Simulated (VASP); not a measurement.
VASP runs on KTaO3 (space group Pm-3m) share one base input (PBE GGA, plane waves, VASP's PBE PAW potentials (set 64)) and change the settings named in each case.

**INCAR**
```
GGA = PE   # PBE
LMAXMIX = 6
LREAL = .FALSE.   # projection in real space or not
ISMEAR = 0
NELM = 100   # most electronic steps
ENCUT = 400
PREC = Accurate
ISIF = 2   # forces and stress, cell fixed
SYSTEM = KTaO3
LWAVE = .FALSE.
LASPH = .TRUE.
ALGO = Normal   # blocked Davidson
EDIFF = 1E-6
LCHARG = .FALSE.
SIGMA = 0.01
```

KPOINTS:
```
Automatic mesh
0
Gamma
6 6 6
0 0 0
```

**POSCAR**
```
KTaO3
1
    4.0767750000     0.0000000000     0.0000000000
    0.0000000000     4.0767750000     0.0000000000
    0.0000000000     0.0000000000     4.0767750000
K Ta O
1 1 3
Direct
  0.5000000000   0.5000000000   0.5000000000
  0.0000000000   0.0000000000   0.0000000000
  0.0000000000   0.5000000000   0.0000000000
  0.5000000000   0.0000000000   0.0000000000
  0.0000000000   0.0000000000   0.5000000000
```

POTCAR, in this order: K_sv Ta_pv O (PBE.64 set). Program: vasp_std.

| change | E(σ→0) (eV/atom) | pressure (GPa) |
|---|---|---|
| base run | -8.2164 | -10.59 |
| GGA removed, POTCAR K_sv Ta_pv O (LDA.64 set) | -8.9652 | -19.89 |
| GGA_COMPAT = .FALSE., LNONCOLLINEAR = .TRUE., LSORBIT = .TRUE., MAGMOM = 0.0 0.0 0.0 0.0 0.0 0.0 0.0 0.0 0.0 0.0 0.0 0.0 0.0 0.0 0.0, program vasp_ncl | -8.3386 | -10.38 |
| KPOINTS 5×5×5 Γ-centred mesh | -8.2146 | -10.67 |
| LDAU = .TRUE., LDAUJ = 0 0 0, LDAUL = -1 2 -1, LDAUTYPE = 2, LDAUU = 0 4.0 0 | -7.6091 | -7.26 |
 Energies of different potentials or functionals have different zeros.  Unless said otherwise, spin-orbit coupling is left out, though it shifts the bands of the heavy elements here. At 400 eV the pressure can carry a Pulay error.

Left out are runs that ran out of time, are held back, or changed the cell or the kind of run, fixed moments of cells without a moment, rows past the twelfth, gaps on odd meshes, pressures of charged cells and columns that move by less than the noise.

The structure comes from a computed database's KTaO3 entry; how it stands against other phases isn't given here. The cell was not relaxed at this level, its lattice was scaled by up to 2.5 %.
